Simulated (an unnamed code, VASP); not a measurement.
# AlP in two plane-wave programs

Aim: how closely do two programs agree when they are given the same cell, functional and k mesh? The cell is taken from a series of runs on this material, whose earlier steps may have relaxed, scaled, displaced or heated it; both programs get it as it stands.

Main program and level: unnamed code; plane waves, with VASP 6.6.1 beside it; HSE06.

### 1. Starting point

The structure is trigonal, space group R3m (No. 160). Conventional cell: a = 3.945 Å, b = 3.945 Å, c = 9.369 Å, α = 90.00°, β = 90.00°, γ = 120.00°. Nearest to P lie 4 Al at 2.37 to 2.40 Å. Nearest to Al lie 4 P at 2.37 to 2.40 Å. Farther neighbours are not listed.

### 2. VASP: single point, HSE06

A single point takes one fixed geometry, so differences don't come from the geometry; what else differs is listed under the comparison.

Lines of VASP's logs that name or quote its potential files are left out.

The run reads the wave functions of an earlier VASP run, which isn't shown here.

Input file INCAR:

```
SYSTEM = AlP
PREC = Accurate
ENCUT = 400
EDIFF = 1E-06
NELM = 100
ISMEAR = -1
SIGMA = 0.02
LREAL = .FALSE.
ALGO = Normal
LHFCALC = .TRUE.
AEXX = 0.25
GGA = PE
HFSCREEN = 0.208
LASPH = .TRUE.
NBANDS = 18
PRECFOCK = Fast
LORBIT = 11
LWAVE = .FALSE.
LCHARG = .FALSE.
KPAR = 8
ISIF = 2
```

Input file POSCAR:

```
AlP
1.0
    3.9453753000      0.0000000000      0.0000000000
   -1.9726876500      3.4167952373      0.0000000000
    0.0000000000      0.0000000000      9.3694626776
P Al
3 3
Direct
    0.0000000000      0.0000000000      0.7484551508
    0.3333333333      0.6666666667      0.0817884841
    0.6666666667      0.3333333333      0.4151218175
    0.0000000000      0.0000000000      0.0015448492
    0.3333333333      0.6666666667      0.3348781825
    0.6666666667      0.3333333333      0.6682115159
```

Input file KPOINTS:

```
Automatic mesh
0
Gamma
6 6 2
0 0 0
```

The projector-augmented-wave data sets are P and Al (PBE family, release 64).

On the command line:

```bash
$ mpirun -np 8 vasp_std
```

Numbers of over 12 decimals in the logs are rounded to 6 here.

Log:

```text
[banner, memory and clock lines left out]
running    8 mpi-ranks, on    1 nodes
 distrk:  each k-point on    1 cores,    8 groups
 distr:  one band on    1 cores,    1 groups

 POSCAR found type information on POSCAR P Al
 POSCAR found :  2 types and       6 ions
|                                                                             |
|           W    W    AA    RRRRR   N    N  II  N    N   GGGG   !!!           |
|           W    W   A  A   R    R  NN   N  II  NN   N  G    G  !!!           |
|           W    W  A    A  R    R  N N  N  II  N N  N  G       !!!           |
|           W WW W  AAAAAA  RRRRR   N  N N  II  N  N N  G  GGG   !            |
|           WW  WW  A    A  R   R   N   NN  II  N   NN  G    G                |
|           W    W  A    A  R    R  N    N  II  N    N   GGGG   !!!           |
|                                                                             |
|     For optimal performance we recommend to set                             |
|       NCORE = 2 up to number-of-cores-per-socket                            |
|     NCORE specifies how many cores store one orbital (NPAR=cpu/NCORE).      |
|     This setting can greatly improve the performance of VASP for DFT.       |
|     The default, NCORE=1 might be grossly inefficient on modern             |
|     multi-core architectures or massively parallel machines. Do your        |
|     Unfortunately you need to use the default for GW and RPA                |
|     calculations (for HF NCORE is supported but not extensively tested      |
|     yet).                                                                   |
|                                                                             |

 LDA part: xc-table for (Slater+PW92), standard interpolation
 found WAVECAR, reading the header
 POSCAR, INCAR and KPOINTS ok, starting setup
 FFT: planning ... GRIDC
 FFT: planning ... GRID_SOFT
 FFT: planning ... GRID
 reading WAVECAR
 the WAVECAR file was read successfully
 initial charge from wavefunction
 entering main loop
       N       E                     dE             d eps       ncg     rms          rms(c)
DAV:   1    -0.359398916156E+02   -0.35940E+02   -0.14823E+00   684   0.620E+00    0.150E+01
DAV:   2    -0.359495259170E+02   -0.96343E-02   -0.30549E-02   628   0.101E+00    0.975E+00
DAV:   3    -0.359479257477E+02    0.16002E-02   -0.92536E-04   620   0.183E-01    0.588E+00
DAV:   4    -0.359472580970E+02    0.66765E-03   -0.17612E-04   604   0.747E-02    0.349E+00
DAV:   5    -0.359470267704E+02    0.23133E-03   -0.62804E-05   588   0.424E-02    0.205E+00
DAV:   6    -0.359469477512E+02    0.79019E-04   -0.19762E-05   634   0.248E-02    0.118E+00
DAV:   7    -0.359469207576E+02    0.26994E-04   -0.69874E-06   670   0.151E-02    0.666E-01
DAV:   8    -0.359469118456E+02    0.89119E-05   -0.19641E-06   426   0.876E-03    0.390E-01
DAV:   9    -0.359469090288E+02    0.28169E-05   -0.11861E-06   334   0.701E-03    0.221E-01
DAV:  10    -0.359469083508E+02    0.67794E-06   -0.54269E-07   328   0.495E-03
   1 F= -.35946908E+02 E0= -.35946908E+02  d E =-.282903E-11
```

From OUTCAR (step 2):

```text
ion  position               nearest neighbor table
   1  0.000  0.000  0.748-   4 2.37   6 2.40   6 2.40   6 2.40
   2  0.333  0.667  0.082-   5 2.37   4 2.40   4 2.40   4 2.40
   3  0.667  0.333  0.415-   6 2.37   5 2.40   5 2.40   5 2.40
   4  0.000  0.000  0.002-   1 2.37   2 2.40   2 2.40   2 2.40
   5  0.333  0.667  0.335-   2 2.37   3 2.40   3 2.40   3 2.40
   6  0.667  0.333  0.668-   3 2.37   1 2.40   1 2.40   1 2.40

  LATTYP: Found a hexagonal cell.
 ALAT       =     3.9453753000
 C/A-ratio  =     2.3747963033

 Subroutine GETGRP returns: Found  6 space group operations
 (whereof  6 operations were pure point group operations)

The static configuration has the point symmetry C_3v.

 Found     14 irreducible k-points:

   k-points           NKPTS =     14   k-points in BZ     NKDIM =     72   number of bands    NBANDS=     18

   dimension x,y,z NGX =    28 NGY =   28 NGZ =   64
   dimension x,y,z NGXF=    56 NGYF=   56 NGZF=  128

   ENCUT  =  400.0 eV  29.40 Ry    5.42 a.u.   6.43  6.43 15.28*2*pi/ulx,y,z

   NELECT =      24.0000    total number of electrons

 k-points in reciprocal lattice and weights: Automatic mesh
   0.00000000  0.00000000  0.00000000       0.014
   0.16666667  0.00000000  0.00000000       0.083
   0.33333333 -0.00000000  0.00000000       0.083
   0.50000000  0.00000000  0.00000000       0.042
   0.16666667  0.16666667  0.00000000       0.083
   0.33333333  0.16666667  0.00000000       0.167
   0.33333333  0.33333333  0.00000000       0.028
   0.00000000  0.00000000  0.50000000       0.014
   0.16666667  0.00000000  0.50000000       0.083
[...]
0.33333333  0.16666667  0.50000000       0.167
   0.33333333  0.33333333  0.50000000       0.028

  exchange ACFDT corr.  =         0.00000000  see jH, gK, PRB 81, 115126

 average (electrostatic) potential at core
       1 -79.3909       2 -79.3909       3 -79.3909       4 -71.5169       5 -71.5168
       6 -71.5168

 E-fermi :   4.4102

 k-point     1 :       0.0000    0.0000    0.0000
  band No.  band energies     occupation
    ...
      8       3.0076      2.00000
      9       3.0076      2.00000
     10       3.7233      2.00000
     11       3.7233      2.00000
     12       3.9654      2.00000
     13       7.3067      0.00000
     14       7.3067      0.00000
     15       7.6522      0.00000
     16       9.1087      0.00000
     17       9.1087      0.00000
    ...

 k-point     2 :       0.1667    0.0000    0.0000
  band No.  band energies     occupation
    ...
      8       2.1104      2.00000
      9       2.3559      2.00000
     10       3.0161      2.00000
     11       3.3424      2.00000
     12       3.6678      2.00000
     13       7.7415      0.00000
     14       8.3660      0.00000
     15       8.3846      0.00000
     16       9.5515      0.00000
     17       9.7005      0.00000
    ...

 k-point     3 :       0.3333   -0.0000    0.0000
  band No.  band energies     occupation
    ...
      8       1.4763      2.00000
      9       1.6890      2.00000
     10       2.6367      2.00000
     11       2.7480      2.00000
     12       2.8423      2.00000
     13       6.6608      0.00000
     14       7.9896      0.00000
     15       8.0276      0.00000
     16       8.1495      0.00000
     17       9.8235      0.00000
    ...

  Total       -2.9058035     -2.9058035      0.0678782     -0.0000000      0.0000000      0.0000000
  in kB      -36.8599608    -36.8599608      0.8610318     -0.0000000      0.0000000      0.0000000
  external PRESSURE =     -24.2862966 kB  Pullay stress =       0.0000000 kB

  energy-cutoff  :      400.00
  volume of cell :      126.31
      direct lattice vectors                 reciprocal lattice vectors
     3.945375300  0.000000000  0.000000000     0.253461312  0.146335957  0.000000000
    -1.972687650  3.416795237  0.000000000     0.000000000  0.292671913  0.000000000
     0.000000000  0.000000000  9.369462678     0.000000000  0.000000000  0.106729706

 POSITION                                       TOTAL-FORCE (eV/Angst)
 -----------------------------------------------------------------------------------
      0.00000      0.00000      7.01262        -0.000000      0.000000      0.018269
     -0.00000      2.27786      0.76631         0.000000      0.000000      0.018269
      1.97269      1.13893      3.88947        -0.000000      0.000000      0.018269
      0.00000      0.00000      0.01447         0.000000      0.000000     -0.018269
     -0.00000      2.27786      3.13763         0.000000      0.000000     -0.018269
      1.97269      1.13893      6.26078        -0.000000     -0.000000     -0.018269
 -----------------------------------------------------------------------------------
    total drift:                               -0.000002      0.000001     -0.000358

  FREE ENERGIE OF THE ION-ELECTRON SYSTEM (eV)
  ---------------------------------------------------
  free  energy   TOTEN  =       -35.9469083508 eV

  energy  without entropy=      -35.9469083508  energy(sigma->0) =      -35.94690835

 total charge
# of ion       s       p       d       tot
------------------------------------------
    1        1.006   1.590   0.000   2.596
    2        1.006   1.590   0.000   2.596
    3        1.006   1.590   0.000   2.596
    4        0.447   0.386   0.000   0.833
    5        0.447   0.386   0.000   0.833
    6        0.447   0.386   0.000   0.833
--------------------------------------------------
tot          4.359   5.929   0.000  10.288

[... 3 further parts left out ...]
```

The run ends at a pressure of -2.43 GPa, with forces up to 0.018 eV/Å.

[end of part 1 of 2]

[Lines on the potential files, build, host, timing and source positions are cut from VASP's logs without a mark.]

[Logs are printed without paths, hosts, clocks, repeated set-up lines and the standing remarks that a program may print on its own settings, such as how far it seeks lower states.]

[Hosts, paths, dates, database ids (printed as entryN), source tags and the programs' standing remarks are cut or masked in the printed files.]

[VASP runs that did not converge can be left out without a line of their own.]
